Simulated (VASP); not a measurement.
Output of a VASP run:

File OSZICAR:
```
       N       E                     dE             d eps       ncg     rms          rms(c)
DAV:   1     0.811319550202E+02    0.81132E+02   -0.81688E+03  2470   0.151E+03
DAV:   2    -0.807988541517E+00   -0.81940E+02   -0.78243E+02  2640   0.263E+02
DAV:   3    -0.618856620686E+01   -0.53806E+01   -0.53523E+01  3010   0.679E+01
DAV:   4    -0.623943371113E+01   -0.50868E-01   -0.50854E-01  2660   0.709E+00
DAV:   5    -0.623972172168E+01   -0.28801E-03   -0.28800E-03  3055   0.509E-01    0.481E+00
DAV:   6    -0.594995205209E+01    0.28977E+00   -0.73515E-01  3600   0.292E+01    0.364E+00
DAV:   7    -0.593192017539E+01    0.18032E-01   -0.20016E-01  2715   0.452E+00    0.152E+00
DAV:   8    -0.593196518329E+01   -0.45008E-04   -0.44934E-03  2962   0.707E-01    0.476E-01
DAV:   9    -0.593222617910E+01   -0.26100E-03   -0.12251E-03  2775   0.308E-01    0.734E-02
DAV:  10    -0.593231624826E+01   -0.90069E-04   -0.13964E-04  2790   0.122E-01    0.177E-02
DAV:  11    -0.593233173497E+01   -0.15487E-04   -0.26057E-05  2765   0.422E-02    0.538E-03
DAV:  12    -0.593233304792E+01   -0.13130E-05   -0.31820E-06  2895   0.196E-02    0.413E-03
DAV:  13    -0.593233314375E+01   -0.95827E-07   -0.80500E-07  2650   0.113E-02
   1 F= -.59323331E+01 E0= -.59323331E+01  d E =-.141864E-15
```

**OUTCAR**
```
------------------------ aborting loop because EDIFF is reached ----------------------------------------
  FORCE on cell =-STRESS in cart. coord.  units (eV):
  Direction    XX          YY          ZZ          XY          YZ          ZX
  --------------------------------------------------------------------------------------
  Total        0.4147698      0.4147698      0.1618075      0.9603838      0.0000000      0.0000000
  in kB       14.0973628     14.0973628      5.4995784     32.6419130      0.0000000      0.0000000
  external PRESSURE =      11.2314347 kB  Pullay stress =       0.0000000 kB
  volume of cell :       47.14
      direct lattice vectors                 reciprocal lattice vectors
     0.000000000  2.867146797  2.867146797    -0.174389397  0.174389397  0.174389397
     2.867146797  0.000000000  2.867146797     0.174389397 -0.174389397  0.174389397
     2.867146797  2.867146797  0.000000000     0.174389397  0.174389397 -0.174389397
 POSITION                                       TOTAL-FORCE (eV/Angst)
 -----------------------------------------------------------------------------------
      2.86715      2.86715      0.20000         0.000000      0.000000     -0.990011
      1.43357      1.43357      1.43357        -0.000000     -0.000000      0.990011
 -----------------------------------------------------------------------------------
    total drift:                               -0.000004     -0.000004     -0.000948
  FREE ENERGIE OF THE ION-ELECTRON SYSTEM (eV)
  ---------------------------------------------------
  free  energy   TOTEN  =        -5.9323331437 eV

  energy  without entropy=       -5.9323331437  energy(sigma->0) =       -5.93233314
```
(Selected blocks of OUTCAR.)

File POSCAR:
```
ZnSe
1
    0.0000000000     2.8671467973     2.8671467973
    2.8671467973     0.0000000000     2.8671467973
    2.8671467973     2.8671467973     0.0000000000
Zn Se
1 1
Direct
  0.0348778793   0.0348778793  -0.0348778793
  0.2500000000   0.2500000000   0.2500000000
```

Task: Reconstruct the remaining input files.

Result: This is not unique; one that fits is the input of the run itself, PBE GGA, plane waves, VASP's PBE PAW potentials (set 64).

INCAR:
```
# general
SYSTEM   =  ZnSe
PREC     =  Accurate
ENCUT    =  480
LREAL    =  F
LASPH    =  T

# electronic loop
EDIFF    =  1E-7
NELM     =  100
ALGO     =  Normal
LMAXMIX  =  4

# smearing
ISMEAR   =  0
SIGMA    =  0.05

# functional
GGA      =  PE

# ions
ISIF     =  2

# output
LWAVE    =  F
LCHARG   =  F
```

File KPOINTS:
```
kpoints
0
Gamma
8 8 8
```

POTCAR, in this order: Zn Se (PBE.64 set). Program: vasp_std.

The compound is ZnSe in the zinc blende structure. This cell was strained or had an atom moved on purpose.
